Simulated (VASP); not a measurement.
Calculation: r2SCAN meta-GGA, VASP's PBE PAW potentials (set 64) (plane waves; VASP).

VASP ran on this input.

### KPOINTS
```
Automatic mesh
0
Gamma
4 4 4
0 0 0
```

POSCAR:
```
CsSnI3
1
    6.0966819232    -0.0000000000     0.0000000000
    0.0000000000     6.0966819232     0.0000000000
   -0.0000000000     0.0000000000     6.0966819232
Cs Sn I
1 1 3
Direct
  0.0000000000   0.0000000000   0.0000000000
  0.5000000000   0.5000000000   0.5000000000
  0.5000000000   0.0000000000   0.5000000000
  0.0000000000   0.5000000000   0.5000000000
  0.5000000000   0.5000000000   0.0000000000
```

INCAR:
```
NSW = 60   ! most ionic steps
ALGO = Normal   ! blocked Davidson
METAGGA = R2SCAN
LWAVE = .FALSE.
ENCUT = 400
SYSTEM = CsSnI3
LCHARG = .FALSE.
LMIXTAU = .TRUE.
EDIFF = 1E-6   ! SCF stop (eV)
IBRION = 2   ! conjugate gradients
LASPH = .TRUE.   ! aspherical one-centre terms
SIGMA = 0.05
LMAXMIX = 4
PREC = Accurate
ISIF = 3   ! ions, shape and volume
LREAL = .FALSE.
ISMEAR = 0   ! Gaussian
EDIFFG = -0.02   ! ionic stop
NELM = 100
```

POTCAR, in this order: Cs_sv Sn_d I (PBE.64 set). Program: vasp_std.

The resulting files:

OUTCAR:
```
 ion  position               nearest neighbor table
   1  0.000  0.000  0.000-
   2  0.500  0.500  0.500-   3 3.05   4 3.05   5 3.05   5 3.05   3 3.05   4 3.05
   3  0.500  0.000  0.500-   2 3.05   2 3.05
   4  0.000  0.500  0.500-   2 3.05   2 3.05
   5  0.500  0.500  0.000-   2 3.05   2 3.05
  LATTYP: Found a simple cubic cell.
 ALAT       =     6.0966819232
 Subroutine PRICEL returns:
 Original cell was already a primitive cell.
 Subroutine GETGRP returns: Found 48 space group operations
The static configuration has the point symmetry O_h .
The dynamic configuration has the point symmetry O_h .
 Subroutine INISYM returns: Found 48 space group operations
 Subroutine IBZKPT returns following result:
 Found     10 irreducible k-points:

 Following reciprocal coordinates:
            Coordinates               Weight
  0.000000  0.000000  0.000000      1.000000
  0.250000  0.000000  0.000000      6.000000
  0.500000  0.000000  0.000000      3.000000
  0.250000  0.250000  0.000000     12.000000
  0.500000  0.250000  0.000000     12.000000
  0.500000  0.500000  0.000000      3.000000
  0.250000  0.250000  0.250000      8.000000
  0.500000  0.250000  0.250000     12.000000
  0.500000  0.500000  0.250000      6.000000
  0.500000  0.500000  0.500000      1.000000
   k-points           NKPTS =     10   k-points in BZ     NKDIM =     10   number of bands    NBANDS=     26
   number of dos      NEDOS =    301   number of ions     NIONS =      5
   total plane-waves  NPLWV =  64000
   dimension x,y,z NGX =    40 NGY =   40 NGZ =   40
   dimension x,y,z NGXF=    80 NGYF=   80 NGZF=   80
   ions per type =               1   1   3
   PREC   = accura    normal or accurate (medium, high low for compatibility)
   ISTART =      0    job   : 0-new  1-cont  2-samecut
   ICHARG =      2    charge: 1-file 2-atom 10-const
   ISPIN  =      1    spin polarized calculation?
   LNONCOLLINEAR =      F non collinear calculations
   LSORBIT =      F    spin-orbit coupling
   INIWAV =      1    electr: 0-lowe 1-rand  2-diag
   ENCUT  =  400.0 eV  29.40 Ry    5.42 a.u.   9.94  9.94  9.94*2*pi/ulx,y,z
   NELM   =    100;   NELMIN=  2; NELMDL= -5     # of ELM steps
   EDIFF  = 0.1E-05   stopping-criterion for ELM
   LREAL  =      F    real-space projection
   NLSPLINE    = F    spline interpolate recip. space projectors
   LMAXMIX     =    4 max onsite mixed and CHGCAR
   VOSKOWN=      0    Vosko Wilk Nusair interpolation
   EDIFFG = -.2E-01   stopping-criterion for IOM
   NSW    =     60    number of steps for IOM
   NBLOCK =      1;   KBLOCK =     60    inner block; outer block
   IBRION =      2    ionic relax: 0-MD 1-quasi-New 2-CG
   NFREE  =      1    steps in history (QN), initial steepest desc. (CG)
   ISIF   =      3    stress and relaxation
   ISYM   =      2    0-nonsym 1-usesym 2-fastsym
   TEIN   =    0.0    initial temperature
   TEBEG  =    0.0;   TEEND  =   0.0 temperature during run
   SMASS  =  -3.00    Nose mass-parameter (am)
   PSTRESS=    0.0 pullay stress
   NELECT =      44.0000    total number of electrons
   EFERMI =   0.00;   METHOD = LEGACY
   ISMEAR =     0;   SIGMA  =   0.05  broadening in eV -4-tet -1-fermi 0-gaus
   IALGO  =     38    algorithm
   LDIAG  =      T    sub-space diagonalisation (order eigenvalues)
   IMIX   =      4    mixing-type and parameters
     AMIX     =   0.40;   BMIX     =  1.00
     AMIX_MAG =   1.60;   BMIX_MAG =  1.00
     AMIN     =   0.10
   METAGGA = R2SCAN    functional components
   VOSKOWN =     0    Vosko Wilk Nusair interpolation
   LHFCALC =     F    Hartree Fock is set to
   LHFONE  =     F    Hartree Fock one center treatment
   AEXX    =    0.0000 exact exchange contribution
   IVDW    =     0    specifies the selected vdW correction
...
```

### OSZICAR
```
       N       E                     dE             d eps       ncg     rms          rms(c)
DAV:   1     0.203714265122E+03    0.20371E+03   -0.16393E+04   528   0.131E+03
DAV:   2    -0.980301192927E+02   -0.30174E+03   -0.29606E+03   632   0.286E+02
DAV:   3    -0.134893156940E+03   -0.36863E+02   -0.36698E+02   624   0.117E+02
DAV:   4    -0.136235961534E+03   -0.13428E+01   -0.13405E+01   644   0.267E+01
DAV:   5    -0.136277607558E+03   -0.41646E-01   -0.41540E-01   820   0.435E+00    0.526E+00
DAV:   6    -0.132108694418E+03    0.41689E+01   -0.12450E+00   622   0.116E+01    0.433E+00
DAV:   7    -0.126901083117E+03    0.52076E+01   -0.16672E+00   590   0.727E+00    0.135E+00
DAV:   8    -0.128033506180E+03   -0.11324E+01   -0.54221E-01   596   0.448E+00    0.472E-01
DAV:   9    -0.128503841838E+03   -0.47034E+00   -0.20118E-01   598   0.273E+00    0.538E-01
DAV:  10    -0.128392776030E+03    0.11107E+00   -0.27326E-01   522   0.459E+00    0.524E-01
DAV:  11    -0.128339927339E+03    0.52849E-01   -0.46294E-02   552   0.177E+00    0.181E-01
DAV:  12    -0.128545559969E+03   -0.20563E+00   -0.19166E-01   522   0.373E+00    0.311E-01
DAV:  13    -0.128541597846E+03    0.39621E-02   -0.73387E-03   608   0.688E-01    0.150E-01
DAV:  14    -0.128549650485E+03   -0.80526E-02   -0.20450E-03   564   0.406E-01    0.111E-01
DAV:  15    -0.128549748551E+03   -0.98065E-04   -0.92485E-04   576   0.252E-01    0.366E-02
DAV:  16    -0.128550214697E+03   -0.46615E-03   -0.74110E-04   558   0.252E-01    0.378E-02
DAV:  17    -0.128551390074E+03   -0.11754E-02   -0.60294E-04   536   0.215E-01    0.228E-02
DAV:  18    -0.128551350813E+03    0.39261E-04   -0.13229E-04   604   0.924E-02    0.620E-03
DAV:  19    -0.128551377403E+03   -0.26590E-04   -0.93076E-06   616   0.209E-02    0.779E-03
DAV:  20    -0.128551369242E+03    0.81605E-05   -0.49667E-05   534   0.613E-02    0.732E-03
DAV:  21    -0.128551405016E+03   -0.35773E-04   -0.15357E-05   540   0.313E-02    0.491E-03
DAV:  22    -0.128551407453E+03   -0.24372E-05   -0.10678E-06   392   0.105E-02    0.215E-03
DAV:  23    -0.128551410788E+03   -0.33347E-05   -0.26145E-06   500   0.142E-02    0.345E-04
DAV:  24    -0.128551411047E+03   -0.25948E-06   -0.20541E-07   322   0.360E-03
   1 F= -.12855141E+03 E0= -.12855134E+03  d E =-.128551E+03
       N       E                     dE             d eps       ncg     rms          rms(c)
DAV:   1    -0.129436972937E+03   -0.88556E+00   -0.21736E+01   630   0.453E+01    0.527E+00
DAV:   2    -0.128807737902E+03    0.62924E+00   -0.11341E+00   582   0.101E+01    0.231E+00
DAV:   3    -0.128589209099E+03    0.21853E+00   -0.62872E-01   640   0.678E+00    0.913E-01
DAV:   4    -0.128619227812E+03   -0.30019E-01   -0.62281E-02   522   0.178E+00    0.592E-01
DAV:   5    -0.128562602807E+03    0.56625E-01   -0.62970E-02   520   0.189E+00    0.325E-01
DAV:   6    -0.128618139402E+03   -0.55537E-01   -0.46696E-02   520   0.162E+00    0.925E-02
DAV:   7    -0.128618781202E+03   -0.64180E-03   -0.17576E-03   544   0.342E-01    0.443E-02
DAV:   8    -0.128618523704E+03    0.25750E-03   -0.79696E-04   522   0.234E-01    0.302E-02
DAV:   9    -0.128619083379E+03   -0.55968E-03   -0.36348E-04   524   0.161E-01    0.738E-03
DAV:  10    -0.128619112140E+03   -0.28762E-04   -0.36758E-05   592   0.431E-02    0.262E-03
DAV:  11    -0.128619111778E+03    0.36241E-06   -0.11285E-05   528   0.275E-02    0.147E-03
DAV:  12    -0.128619116001E+03   -0.42232E-05   -0.35513E-06   448   0.170E-02    0.107E-03
DAV:  13    -0.128619116241E+03   -0.23990E-06   -0.12813E-06   316   0.944E-03
   2 F= -.12861912E+03 E0= -.12861912E+03  d E =-.677052E-01
       N       E                     dE             d eps       ncg     rms          rms(c)
DAV:   1    -0.128649150293E+03   -0.30034E-01   -0.72653E-01   610   0.778E+00    0.100E+00
DAV:   2    -0.128627027682E+03    0.22123E-01   -0.39223E-02   580   0.187E+00    0.429E-01
DAV:   3    -0.128619947409E+03    0.70803E-02   -0.21573E-02   642   0.124E+00    0.185E-01
DAV:   4    -0.128620489066E+03   -0.54166E-03   -0.21638E-03   520   0.331E-01    0.110E-01
DAV:   5    -0.128619284116E+03    0.12049E-02   -0.22153E-03   520   0.355E-01    0.614E-02
DAV:   6    -0.128620493646E+03   -0.12095E-02   -0.13735E-03   524   0.282E-01    0.167E-02
DAV:   7    -0.128620513597E+03   -0.19951E-04   -0.78555E-05   536   0.704E-02    0.676E-03
DAV:   8    -0.128620524687E+03   -0.11090E-04   -0.27092E-05   522   0.417E-02    0.577E-03
DAV:   9    -0.128620533134E+03   -0.84469E-05   -0.54180E-06   532   0.184E-02    0.158E-03
DAV:  10    -0.128620533580E+03   -0.44603E-06   -0.15145E-06   318   0.973E-03
   3 F= -.12862053E+03 E0= -.12862053E+03  d E =-.691225E-01
```

**OUTCAR**
```
------------------------ aborting loop because EDIFF is reached ----------------------------------------
  FORCE on cell =-STRESS in cart. coord.  units (eV):
  Direction    XX          YY          ZZ          XY          YZ          ZX
  --------------------------------------------------------------------------------------
  Total       -0.0200415     -0.0200415     -0.0200415      0.0000000      0.0000000     -0.0000000
  in kB       -0.1321347     -0.1321347     -0.1321347      0.0000000      0.0000000     -0.0000000
  external PRESSURE =      -0.1321347 kB  Pullay stress =       0.0000000 kB
  volume of cell :      243.01
      direct lattice vectors                 reciprocal lattice vectors
     6.240331083  0.000000000  0.000000000     0.160247908 -0.000000000 -0.000000000
     0.000000000  6.240331083  0.000000000    -0.000000000  0.160247908  0.000000000
     0.000000000 -0.000000000  6.240331083    -0.000000000 -0.000000000  0.160247908
 POSITION                                       TOTAL-FORCE (eV/Angst)
 -----------------------------------------------------------------------------------
      0.00000      0.00000      0.00000        -0.000000     -0.000000      0.000000
      3.12017      3.12017      3.12017         0.000000      0.000000      0.000000
      3.12017     -0.00000      3.12017        -0.000000     -0.000000      0.000000
      0.00000      3.12017      3.12017        -0.000000     -0.000000      0.000000
      3.12017      3.12017      0.00000        -0.000000     -0.000000      0.000000
 -----------------------------------------------------------------------------------
    total drift:                               -0.000000      0.000000     -0.000000
  FREE ENERGIE OF THE ION-ELECTRON SYSTEM (eV)
  ---------------------------------------------------
  free  energy   TOTEN  =      -128.6205335802 eV

  energy  without entropy=     -128.6205335802  energy(sigma->0) =     -128.62053358

 reached required accuracy - stopping structural energy minimisation
```
(Selected blocks of OUTCAR.)

File CONTCAR:
```
CsSnI3
   1.00000000000000
     6.2403310830489609    0.0000000000000000    0.0000000000000000
     0.0000000000000000    6.2403310830489609    0.0000000000000000
     0.0000000000000000   -0.0000000000000000    6.2403310830489609
  Cs              Sn              I
     1     1     3
Direct
     0.0000000000000000    0.0000000000000000    0.0000000000000000
     0.5000000000000000    0.5000000000000000    0.5000000000000000
     0.5000000000000000    0.0000000000000000    0.5000000000000000
     0.0000000000000000    0.5000000000000000    0.5000000000000000
     0.5000000000000000    0.5000000000000000    0.0000000000000000
```

### OUTCAR
```
 val. band max:        2.6290667016   @ k =   0.5000   0.5000   0.5000

 cond. band min:       3.1294515973   @ k =   0.5000   0.5000   0.5000


 Fermi energy:         2.8872305586

 k-point     1 :       0.0000    0.0000    0.0000
  band No.  band energies     occupation
      1     -20.4111      2.00000
      2     -20.2749      2.00000
      3     -20.2749      2.00000
      4     -20.2501      2.00000
      5     -20.2501      2.00000
      6     -20.2501      2.00000
      7     -11.1221      2.00000
      8     -10.3811      2.00000
      9     -10.3811      2.00000
     10      -6.8317      2.00000
     11      -6.8317      2.00000
     12      -6.8317      2.00000
     13      -3.7140      2.00000
     14      -2.2686      2.00000
     15      -2.2686      2.00000
     16      -2.2686      2.00000
     17       0.1240      2.00000
     18       0.1240      2.00000
     19       0.1240      2.00000
     20       0.2740      2.00000
     21       0.2740      2.00000
     22       0.2740      2.00000
     23       5.2279      0.00000
     24       6.0446      0.00000
     25       6.0446      0.00000
     26       6.4387      0.00000

 k-point     2 :       0.2500    0.0000    0.0000
  band No.  band energies     occupation
      1     -20.4109      2.00000
      2     -20.2749      2.00000
      3     -20.2741      2.00000
      4     -20.2503      2.00000
      5     -20.2503      2.00000
      6     -20.2501      2.00000
      7     -11.0426      2.00000
      8     -10.4768      2.00000
      9     -10.3796      2.00000
     10      -6.8285      2.00000
     11      -6.8285      2.00000
     12      -6.8220      2.00000
     13      -4.3241      2.00000
     14      -2.2131      2.00000
     15      -2.2131      2.00000
     16      -1.1910      2.00000
     17       0.0202      2.00000
     18       0.0202      2.00000
     19       0.0450      2.00000
     20       0.2028      2.00000
     21       0.2028      2.00000
     22       0.2995      2.00000
...
```

Energy and stress use the plane-wave basis of the starting cell. Unless said otherwise, spin-orbit coupling is left out, though it shifts the bands of the heavy elements here.

The compound is CsSnI3 in the cubic perovskite structure, the ideal cubic form; the compound distorts at low or room temperature. This run relaxes it. Symmetry was kept, so distortions that lower it aren't found. The start is a compressed cell, which expands to a = 6.240 Å.
